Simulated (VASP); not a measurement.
# From one sheet to two: 1T-HfS2 monolayer, part 2 of 2

What are the lattice, gap and band positions of 1T-HfS2 monolayer, and what does a second sheet change?

VASP 6.6.1, plane waves and PAW; the level of theory is named at each step.

So far, gap on the k-mesh (eV): step 2 (relaxing the monolayer) 1.18; step 3 (a second relaxation) 1.18; step 8 (a rigid stacking) 1.11; step 13 (relaxing the bilayer) 1.11.

## 14. Levels and bands of the bilayer

The same static run as for one sheet shows what the neighbour does to the levels.

INCAR reads:

```
SYSTEM = HfS2
PREC = Normal
ENCUT = 350
EDIFF = 1E-06
NELM = 120
ISMEAR = 0
SIGMA = 0.03
LREAL = .FALSE.
ALGO = Fast
GGA = PE
IVDW = 12
NBANDS = 22
LASPH = .TRUE.
LORBIT = 11
LWAVE = .FALSE.
LCHARG = .FALSE.
KPAR = 4
IDIPOL = 3
LDIPOL = .TRUE.
DIPOL = 0.5 0.5 0.5
LVHAR = .TRUE.
LVACPOTAV = .TRUE.
NEDOS = 1500
```

POSCAR reads:

```
HfS2
1.0
    3.6019805965      0.0000000000      0.0000000000
   -1.8009902983      3.1194067006      0.0000000000
    0.0000000000      0.0000000000     25.9192979592
Hf S
2 4
Direct
    0.0000000000      0.0000000000      0.3885334983
    0.0000000000      0.0000000000      0.6114665017
    0.3333333300      0.6666666700      0.3324360357
    0.6666666700      0.3333333300      0.4445608559
    0.3333333300      0.6666666700      0.5554391441
    0.6666666700      0.3333333300      0.6675639643
```

KPOINTS reads:

```
Automatic mesh
0
Gamma
12 12 1
0 0 0
```

KPOINTS_OPT reads:

```
Line mode
14
Line-mode
Reciprocal
  0.00000000   0.00000000   0.00000000 GAMMA
  0.50000000   0.00000000   0.00000000 M

  0.50000000   0.00000000   0.00000000 M
  0.33333333   0.33333333   0.00000000 K

  0.33333333   0.33333333   0.00000000 K
  0.00000000   0.00000000   0.00000000 GAMMA
```

The projector-augmented-wave data sets are Hf and S (PBE family, release 64).

Started as:

```sh
> mpirun -np 4 vasp_std
```

The job ended after 45 s (4 MPI ranks of AMD EPYC 7R43, shared host; peak memory 0.91 GiB).

This step gave:

```
electronic cycles                                 : 27
Fermi energy                                      : -1.752 eV
least gap on mesh and path                        : 1.114 eV
least direct gap on mesh and path                 : 1.997 eV
vacuum levels                                     : 4.427, 4.427 eV
ionisation potentials of the upper and lower face : 6.304, 6.304 eV
electron affinities of the upper and lower face   : 5.190, 5.190 eV
```

The electronic bands at the labelled points (eV, zero at the valence-band top; v1 is the highest filled band, c1 the lowest empty one):

| point | v4 | v3 | v2 | v1 | c1 | c2 | c3 | c4 |
| --- | --- | --- | --- | --- | --- | --- | --- | --- |
| Γ | -0.09 | -0.09 | 0.00 | 0.00 | 2.01 | 2.01 | 2.03 | 2.03 |
| 0.46 of the way | -0.95 | -0.82 | -0.74 | -0.37 | 1.64 | 1.67 | 3.19 | 3.23 |
| M | -1.66 | -1.17 | -1.07 | -1.01 | 1.11 | 1.19 | 4.15 | 4.16 |
| 0.46 of the way | -2.06 | -1.81 | -1.56 | -1.25 | 1.86 | 2.01 | 3.94 | 3.96 |
| K | -2.04 | -1.86 | -1.86 | -1.71 | 2.74 | 2.84 | 3.47 | 3.47 |
| 0.46 of the way | -1.78 | -1.75 | -0.78 | -0.69 | 2.29 | 2.42 | 2.58 | 2.79 |
| Γ | -0.09 | -0.09 | 0.00 | 0.00 | 2.01 | 2.01 | 2.03 | 2.03 |

Of the projections kept (Hf, S), the largest for each band there; the rest of the weight can lie on other orbitals:

| point | v4 | v3 | v2 | v1 | c1 | c2 | c3 | c4 |
| --- | --- | --- | --- | --- | --- | --- | --- | --- |
| Γ | S 0.94 | S 0.94 | S 0.94 | S 0.94 | Hf 0.98 | Hf 0.98 | Hf 0.98 | Hf 0.98 |
| M | S 0.83 | S 0.83 | S 0.85 | S 0.82 | Hf 0.85 | Hf 0.81 | Hf 1.00 | Hf 1.00 |
| K | S 0.77 | S 0.67 | S 0.67 | S 0.77 | Hf 0.98 | Hf 0.99 | Hf 0.83 | Hf 0.83 |
| Γ | S 0.94 | S 0.94 | S 0.94 | S 0.94 | Hf 0.98 | Hf 0.98 | Hf 0.98 | Hf 0.98 |

The planar average of the electrostatic potential oscillates, so the rows of the table below give means over windows of 1 Å about each position, cut where the curve ends. Its maxima inside the range that stand out by 2 % of the span (Å: eV): 9.4: -4.95, 10.7: -5.01, 13.0: 5.29, 15.2: -5.01, 16.5: -4.95. Its minima: 8.6: -10.2, 10.0: -6.99, 11.4: -10.3, 14.5: -10.3, 15.9: -6.99, 17.3: -10.2.

Zero at the Fermi level. Planar average of the electrostatic potential against height; means over each step:

| height (Å) | planar average of the electrostatic potential (eV) |
| --- | --- |
| 0 | 6.18 |
| 1 | 6.18 |
| 2 | 6.18 |
| 3 | 6.18 |
| 4 | 6.18 |
| 5 | 6.18 |
| 6 | 6.16 |
| 7 | 5.82 |
| 8 | -0.941 |
| 9 | -7.86 |
| 10 | -6.38 |
| 11 | -7.32 |
| 12 | -3.03 |
| 13 | 4.86 |
| 14 | -4.17 |
| 15 | -6.98 |
| 16 | -6.30 |
| 17 | -8.18 |
| 18 | 0.182 |
| 19 | 5.90 |
| 20 | 6.17 |
| 21 | 6.18 |
| 22 | 6.18 |
| 23 | 6.18 |
| 24 | 6.18 |
| 25 | 6.18 |

Density of states in the PAW spheres, an atom over height of the layer and energy from the Fermi level.

Ten even steps from '_' (0.00 states/eV) to '@' (1.38 states/eV), each cell a mean:
```
____________
____________
..__....__..
--..----..--
++::++++::++
++--====--++
::::----::::
##%%****%%##
**@@****@@**
--==::::==--
==++====++==
::==----==::
..--::::--..
..::....::..
____________
____________
____________
____________
____________
____________
____________
____________
```
Columns: height of the layer (Å) from 8.6 to 17.3 (not evenly spaced); rows upwards: energy from the Fermi level (eV) from -7.9 to 0.5.

The map of layer states is cut here 0.5 eV above the Fermi level, so it leaves out the states above that.

The vacuum level lies 6.30 eV above the highest filled level at the upper face; both faces agree, as the slab has next to no dipole.

The program found no field-free point at its default tolerance, but its printed level agrees with the flat part of the planar average.

## 15. Series over the interlayer distance, gap between the sheets 2.474

The two sheets are moved rigidly, to map the binding curve.

Edit INCAR of step 14 so:

```diff
@@ -20,4 +20 @@
 DIPOL = 0.5 0.5 0.5
-LVHAR = .TRUE.
-LVACPOTAV = .TRUE.
-NEDOS = 1500
```

POSCAR reads:

```
HfS2
1.0
    3.6019805965      0.0000000000      0.0000000000
   -1.8009902983      3.1194067006      0.0000000000
    0.0000000000      0.0000000000     25.9192979592
Hf S
2 4
Direct
    0.0000000000      0.0000000000      0.3962497567
    0.0000000000      0.0000000000      0.6037502433
    0.3333333300      0.6666666700      0.3401522941
    0.6666666700      0.3333333300      0.4522771143
    0.3333333300      0.6666666700      0.5477228857
    0.6666666700      0.3333333300      0.6598477059
```

KPOINTS is that of step 14.

Started as:

```sh
> mpirun -np 4 vasp_std
```

It took 34 s on 4 MPI ranks; peak memory 0.76 GiB; 2.2 min of CPU time.

This step gave:

```
free energy (TOTEN)            : -47.48 eV
Fermi energy                   : -1.696 eV
gap on the k-mesh              : 1.116 eV
least direct gap on the k-mesh : 1.896 eV
```

Force by atom:

| atom | x (eV/Å) | y (eV/Å) | z (eV/Å) | size |
| --- | --- | --- | --- | --- |
| Hf1 | 0.000 | 0.000 | -0.104 | 0.104 |
| Hf2 | 0.000 | 0.000 | 0.104 | 0.104 |
| S3 | 0.000 | 0.000 | 0.003 | 0.003 |
| S4 | 0.000 | 0.000 | -0.319 | 0.319 |
| S5 | 0.000 | 0.000 | 0.319 | 0.319 |
| S6 | 0.000 | 0.000 | -0.003 | 0.003 |

Energy at zero smearing: -47.48034 eV.

## 16. Series over the interlayer distance, gap between the sheets 2.674

INCAR is that of step 15.

POSCAR reads:

```
HfS2
1.0
    3.6019805965      0.0000000000      0.0000000000
   -1.8009902983      3.1194067006      0.0000000000
    0.0000000000      0.0000000000     25.9192979592
Hf S
2 4
Direct
    0.0000000000      0.0000000000      0.3923916275
    0.0000000000      0.0000000000      0.6076083725
    0.3333333300      0.6666666700      0.3362941649
    0.6666666700      0.3333333300      0.4484189851
    0.3333333300      0.6666666700      0.5515810149
    0.6666666700      0.3333333300      0.6637058351
```

KPOINTS is that of step 15.

Started as:

```sh
> mpirun -np 4 vasp_std
```

It took 34 s on 4 MPI ranks; peak memory 0.77 GiB.

Energy at zero smearing: -47.53525 eV.

## 17. Series over the interlayer distance, gap between the sheets 2.874

INCAR is that of step 16.

POSCAR reads:

```
HfS2
1.0
    3.6019805965      0.0000000000      0.0000000000
   -1.8009902983      3.1194067006      0.0000000000
    0.0000000000      0.0000000000     25.9192979592
Hf S
2 4
Direct
    0.0000000000      0.0000000000      0.3885334983
    0.0000000000      0.0000000000      0.6114665017
    0.3333333300      0.6666666700      0.3324360357
    0.6666666700      0.3333333300      0.4445608559
    0.3333333300      0.6666666700      0.5554391441
    0.6666666700      0.3333333300      0.6675639643
```

KPOINTS is that of step 16.

Started as:

```sh
> mpirun -np 4 vasp_std
```

Wall time 37 s (4 MPI ranks); peak memory 0.78 GiB.

Energy at zero smearing: -47.54920 eV.

## 18. Series over the interlayer distance, gap between the sheets 3.074

INCAR is that of step 17.

POSCAR reads:

```
HfS2
1.0
    3.6019805965      0.0000000000      0.0000000000
   -1.8009902983      3.1194067006      0.0000000000
    0.0000000000      0.0000000000     25.9192979592
Hf S
2 4
Direct
    0.0000000000      0.0000000000      0.3846753691
    0.0000000000      0.0000000000      0.6153246309
    0.3333333300      0.6666666700      0.3285779065
    0.6666666700      0.3333333300      0.4407027267
    0.3333333300      0.6666666700      0.5592972733
    0.6666666700      0.3333333300      0.6714220935
```

KPOINTS is that of step 17.

Started as:

```sh
> mpirun -np 4 vasp_std
```

The job ended after 39 s (4 MPI ranks; peak memory 0.76 GiB).

Energy at zero smearing: -47.54079 eV.

## 19. Series over the interlayer distance, gap between the sheets 3.374

INCAR is that of step 18.

POSCAR reads:

```
HfS2
1.0
    3.6019805965      0.0000000000      0.0000000000
   -1.8009902983      3.1194067006      0.0000000000
    0.0000000000      0.0000000000     25.9192979592
Hf S
2 4
Direct
    0.0000000000      0.0000000000      0.3788881753
    0.0000000000      0.0000000000      0.6211118247
    0.3333333300      0.6666666700      0.3227907127
    0.6666666700      0.3333333300      0.4349155329
    0.3333333300      0.6666666700      0.5650844671
    0.6666666700      0.3333333300      0.6772092873
```

KPOINTS is that of step 18.

Started as:

```sh
> mpirun -np 4 vasp_std
```

The job ended after 40 s (4 MPI ranks; peak memory 0.76 GiB; 2.6 min of CPU time).

Energy at zero smearing: -47.50984 eV.

## 20. Series over the interlayer distance, gap between the sheets 3.874

INCAR is that of step 19.

POSCAR reads:

```
HfS2
1.0
    3.6019805965      0.0000000000      0.0000000000
   -1.8009902983      3.1194067006      0.0000000000
    0.0000000000      0.0000000000     25.9192979592
Hf S
2 4
Direct
    0.0000000000      0.0000000000      0.3692428524
    0.0000000000      0.0000000000      0.6307571476
    0.3333333300      0.6666666700      0.3131453898
    0.6666666700      0.3333333300      0.4252702100
    0.3333333300      0.6666666700      0.5747297900
    0.6666666700      0.3333333300      0.6868546102
```

KPOINTS is that of step 19.

Started as:

```sh
> mpirun -np 4 vasp_std
```

Elapsed: 30 s, on 4 MPI ranks; peak memory 0.77 GiB; 1.9 min of CPU time.

Energy at zero smearing: -47.45012 eV.

## 21. Series over the interlayer distance, gap between the sheets 4.474

INCAR is that of step 20.

POSCAR reads:

```
HfS2
1.0
    3.6019805965      0.0000000000      0.0000000000
   -1.8009902983      3.1194067006      0.0000000000
    0.0000000000      0.0000000000     25.9192979592
Hf S
2 4
Direct
    0.0000000000      0.0000000000      0.3576684648
    0.0000000000      0.0000000000      0.6423315352
    0.3333333300      0.6666666700      0.3015710022
    0.6666666700      0.3333333300      0.4136958224
    0.3333333300      0.6666666700      0.5863041776
    0.6666666700      0.3333333300      0.6984289978
```

KPOINTS is that of step 20.

Started as:

```sh
> mpirun -np 4 vasp_std
```

It took 37 s on 4 MPI ranks; peak memory 0.75 GiB; 2.4 min of CPU time.

Energy at zero smearing: -47.39352 eV.

## 22. Series over the interlayer distance, gap between the sheets 5.374

INCAR is that of step 21.

POSCAR reads:

```
HfS2
1.0
    3.6019805965      0.0000000000      0.0000000000
   -1.8009902983      3.1194067006      0.0000000000
    0.0000000000      0.0000000000     25.9192979592
Hf S
2 4
Direct
    0.0000000000      0.0000000000      0.3403068834
    0.0000000000      0.0000000000      0.6596931166
    0.3333333300      0.6666666700      0.2842094208
    0.6666666700      0.3333333300      0.3963342410
    0.3333333300      0.6666666700      0.6036657590
    0.6666666700      0.3333333300      0.7157905792
```

KPOINTS is that of step 21.

Started as:

```sh
> mpirun -np 4 vasp_std
```

Run time: 26 s. Hardware: 4 MPI ranks; peak memory 0.78 GiB.

Energy at zero smearing: -47.34354 eV.

## 23. Series over the interlayer distance, gap between the sheets 6.874

INCAR is that of step 22.

POSCAR reads:

```
HfS2
1.0
    3.6019805965      0.0000000000      0.0000000000
   -1.8009902983      3.1194067006      0.0000000000
    0.0000000000      0.0000000000     25.9192979592
Hf S
2 4
Direct
    0.0000000000      0.0000000000      0.3113709145
    0.0000000000      0.0000000000      0.6886290855
    0.3333333300      0.6666666700      0.2552734519
    0.6666666700      0.3333333300      0.3673982721
    0.3333333300      0.6666666700      0.6326017279
    0.6666666700      0.3333333300      0.7447265481
```

KPOINTS is that of step 22.

Started as:

```sh
> mpirun -np 4 vasp_std
```

Run time: 34 s. Hardware: 4 MPI ranks; peak memory 0.78 GiB; 2.2 min of CPU time.

Energy at zero smearing: -47.30950 eV.

## 24. Bilayer in a field, field -0.3

A field across the bilayer shifts the levels of one sheet against the other.

Edit INCAR of step 23 so:

```diff
@@ -20 +20,2 @@
 DIPOL = 0.5 0.5 0.5
+EFIELD = -0.3
```

POSCAR reads:

```
HfS2
1.0
    3.6019805965      0.0000000000      0.0000000000
   -1.8009902983      3.1194067006      0.0000000000
    0.0000000000      0.0000000000     25.9192979592
Hf S
2 4
Direct
    0.0000000000      0.0000000000      0.3885334983
    0.0000000000      0.0000000000      0.6114665017
    0.3333333300      0.6666666700      0.3324360357
    0.6666666700      0.3333333300      0.4445608559
    0.3333333300      0.6666666700      0.5554391441
    0.6666666700      0.3333333300      0.6675639643
```

KPOINTS is that of step 23.

Started as:

```sh
> mpirun -np 4 vasp_std
```

Elapsed: 31 s, on 4 MPI ranks; peak memory 0.79 GiB.

Numbers from this step:

* electronic cycles: 22
* free energy (TOTEN): -47.58 eV
* Fermi energy: -1.577 eV
* dipole moment: 0, 0, -0.1765 e·Å
* gap on the k-mesh: 0.8761 eV
* least direct gap on the k-mesh: 1.748 eV

Force by atom:

| atom | x (eV/Å) | y (eV/Å) | z (eV/Å) | size |
| --- | --- | --- | --- | --- |
| Hf1 | 0.000 | 0.000 | 0.125 | 0.125 |
| Hf2 | 0.000 | 0.000 | 0.107 | 0.107 |
| S3 | 0.000 | 0.000 | -0.071 | 0.071 |
| S4 | 0.000 | 0.000 | -0.055 | 0.055 |
| S5 | 0.000 | 0.000 | -0.053 | 0.053 |
| S6 | 0.000 | 0.000 | -0.053 | 0.053 |

Energy at zero smearing: -47.57566 eV.

## 25. Bilayer in a field, field -0.2

Edit INCAR of step 24 so:

```diff
@@ -20,2 +20,2 @@
 DIPOL = 0.5 0.5 0.5
-EFIELD = -0.3
+EFIELD = -0.2
```

POSCAR is that of step 24.

KPOINTS is that of step 24.

Started as:

```sh
> mpirun -np 4 vasp_std
```

It took 31 s on 4 MPI ranks; peak memory 0.77 GiB.

Energy at zero smearing: -47.56096 eV.

## 26. Bilayer in a field, field -0.1

Edit INCAR of step 25 so:

```diff
@@ -20,2 +20,2 @@
 DIPOL = 0.5 0.5 0.5
-EFIELD = -0.2
+EFIELD = -0.1
```

POSCAR is that of step 25.

KPOINTS is that of step 25.

Started as:

```sh
> mpirun -np 4 vasp_std
```

The job ended after 35 s (4 MPI ranks; peak memory 0.76 GiB; 2.3 min of CPU time).

Energy at zero smearing: -47.55214 eV.

## 27. Bilayer in a field, field -0.05

Edit INCAR of step 26 so:

```diff
@@ -20,2 +20,2 @@
 DIPOL = 0.5 0.5 0.5
-EFIELD = -0.1
+EFIELD = -0.05
```

POSCAR is that of step 26.

KPOINTS is that of step 26.

Started as:

```sh
> mpirun -np 4 vasp_std
```

Elapsed: 38 s, on 4 MPI ranks; peak memory 0.79 GiB; 2.4 min of CPU time.

Energy at zero smearing: -47.54993 eV.

## 28. Bilayer in a field, field 0

Edit INCAR of step 27 so:

```diff
@@ -20,2 +20 @@
 DIPOL = 0.5 0.5 0.5
-EFIELD = -0.05
```

POSCAR is that of step 27.

KPOINTS is that of step 27.

Started as:

```sh
> mpirun -np 4 vasp_std
```

The job ended after 38 s (4 MPI ranks; peak memory 0.76 GiB; 2.4 min of CPU time).

Energy at zero smearing: -47.54920 eV.

## 29. Bilayer in a field, field 0.05

Edit INCAR of step 28 so:

```diff
@@ -20 +20,2 @@
 DIPOL = 0.5 0.5 0.5
+EFIELD = 0.05
```

POSCAR is that of step 28.

KPOINTS is that of step 28.

Started as:

```sh
> mpirun -np 4 vasp_std
```

It took 36 s on 4 MPI ranks; peak memory 0.77 GiB; 2.3 min of CPU time.

Energy at zero smearing: -47.54993 eV.

## 30. Bilayer in a field, field 0.1

Edit INCAR of step 29 so:

```diff
@@ -20,2 +20,2 @@
 DIPOL = 0.5 0.5 0.5
-EFIELD = 0.05
+EFIELD = 0.1
```

POSCAR is that of step 29.

KPOINTS is that of step 29.

Started as:

```sh
> mpirun -np 4 vasp_std
```

Run time: 37 s. Hardware: 4 MPI ranks; peak memory 0.77 GiB; 2.4 min of CPU time.

Energy at zero smearing: -47.55214 eV.

## 31. Bilayer in a field, field 0.2

Edit INCAR of step 30 so:

```diff
@@ -20,2 +20,2 @@
 DIPOL = 0.5 0.5 0.5
-EFIELD = 0.1
+EFIELD = 0.2
```

POSCAR is that of step 30.

KPOINTS is that of step 30.

Started as:

```sh
> mpirun -np 4 vasp_std
```

The job ended after 35 s (4 MPI ranks; peak memory 0.76 GiB).

Energy at zero smearing: -47.56096 eV.

## 32. Bilayer in a field, field 0.3

Edit INCAR of step 31 so:

```diff
@@ -20,2 +20,2 @@
 DIPOL = 0.5 0.5 0.5
-EFIELD = 0.2
+EFIELD = 0.3
```

POSCAR is that of step 31.

KPOINTS is that of step 31.

Started as:

```sh
> mpirun -np 4 vasp_std
```

Run time: 32 s. Hardware: 4 MPI ranks; peak memory 0.76 GiB; 2.1 min of CPU time.

The bilayer over the distance of its rigid sheets:

| gap between the sheets (Å) | binding energy (meV/Å²) | band gap on the mesh (eV) |
| --- | --- | --- |
| 2.474 | -17.71 | 1.116 |
| 2.674 | -22.60 | 1.112 |
| 2.874 | -23.84 | 1.114 |
| 3.074 | -23.09 | 1.120 |
| 3.374 | -20.33 | 1.131 |
| 3.874 | -15.02 | 1.149 |
| 4.474 | -9.982 | 1.165 |
| 5.374 | -5.533 | 1.175 |
| 6.874 | -2.504 | 1.180 |

The bilayer over the field:

| applied field (V/Å) | dipole along z (e Å) | energy change (eV) | band gap on the mesh (eV) |
| --- | --- | --- | --- |
| -0.3 | -0.1765 | -0.02646 | 0.8761 |
| -0.2 | -0.1177 | -0.01176 | 0.9738 |
| -0.1 | -0.05883 | -0.002940 | 1.064 |
| -0.05 | -0.02941 | -7.34e-4 | 1.099 |
| 0 | 0 | 0 | 1.114 |
| 0.05 | 0.02941 | -7.34e-4 | 1.099 |
| 0.1 | 0.05883 | -0.002940 | 1.064 |
| 0.2 | 0.1177 | -0.01176 | 0.9737 |
| 0.3 | 0.1766 | -0.02647 | 0.8762 |

Energy at zero smearing: -47.57567 eV.

## 33. Derived quantities

This step: monolayer and bilayer, PBE + D3(BJ); plane waves and PAW (VASP 6.6.1).

No new run; the numbers come from the runs before.

Numbers from this step:

* polarisability per area of the slab or monolayer: 0.3748 Å
* gap with spin orbit: 1.111 eV
* binding energy: -23.84 meV/Å²
* interlayer gap: 2.874 Å
* bilayer gap: 1.114 eV
* bilayer level below vacuum: 6.304 eV
* lattice a: 3.602 Å
* lattice b: 3.602 Å
* thickness: 2.910 Å
* monolayer gap: 1.176 eV
* ionisation potential at the upper face: 6.314 eV

VASP counts both for electrons: a positive EFIELD is a field along -c, and a positive dipole, in electrons times A, points along -c. Field, by row:

| EFIELD (eV/Å) | dipole along z of the monolayer (e Å) | energy change of the monolayer (eV) |
| --- | --- | --- |
| -0.1 | -0.02925 | -0.001463 |
| 0 | 0 | 0 |
| 0.1 | 0.02924 | -0.001463 |

Rigid sheets, 3.1 Å apart. Stackings, by row:

| stacking | energy above the lowest (meV/Å²) |
| --- | --- |
| same orientation, shift 0.00 0.00 | 0 |
| turned by 180 degrees, shift 0.33 0.67 | 0.8549 |
| same orientation, shift 0.67 0.33 | 1.616 |
| turned by 180 degrees, shift 0.00 0.00 | 8.685 |
| same orientation, shift 0.33 0.67 | 8.742 |

The polarisability is the slope of the dipole against the field, as a volume for each unit of area.

## 34. Outcome

* lattice a: 3.60 Å
* monolayer gap: 1.18 eV
* gap with spin orbit: 1.11 eV
* binding energy: -23.8 meV/Å²
* interlayer gap: 2.87 Å
* bilayer gap: 1.11 eV
* polarisability per area of the slab or monolayer: 0.375 Å

**Reading.** The monolayer relaxes to a = 3.602 Å and has a gap of 1.18 eV (1.11 eV with spin-orbit coupling). The ionisation potential is 6.31 eV at both faces. Of 5 rigid stackings the lowest has the upper sheet in the same orientation and shifted by (0.00, 0.00) in cell vectors, and the highest lies 8.7 meV/Å² above it. Relaxed, the sheets lie 2.87 Å apart and bind by 23.8 meV/Å². The next stacking lies close, and only the lowest was relaxed, so the order could change. Moved rigidly, the sheets bind by 23.8 meV/Å² at best and by 2.5 at 6.9 Å, while the gap goes from 1.12 eV at the closest distance to 1.18 eV at the widest. In fields of -0.3 and 0.3 eV/Å the bilayer's gap on the mesh is 0.88 and 0.88 eV, against 1.11 eV without a field. The second sheet narrows the gap, to 1.11 eV. All runs are without spin polarisation. The bilayer keeps the monolayer's lattice, and only high-symmetry stackings were tried. Semilocal gaps are too small. Levels against the vacuum, binding and the bilayer's gap are without spin-orbit coupling.

[Lines on the potential files, build, host, timing and source positions are cut from VASP's logs without a mark.]

[Logs are printed without paths, hosts, clocks, repeated set-up lines and the standing remarks that a program may print on its own settings, such as how far it seeks lower states.]

[Hosts, paths, dates, database ids (printed as entryN), source tags and the programs' standing remarks are cut or masked in the printed files.]

[Runs that stopped without an error message from VASP are left out.]

[In band tables of VASP the shares of atoms and orbitals are scaled to a sum of 1 inside the atoms' spheres.]
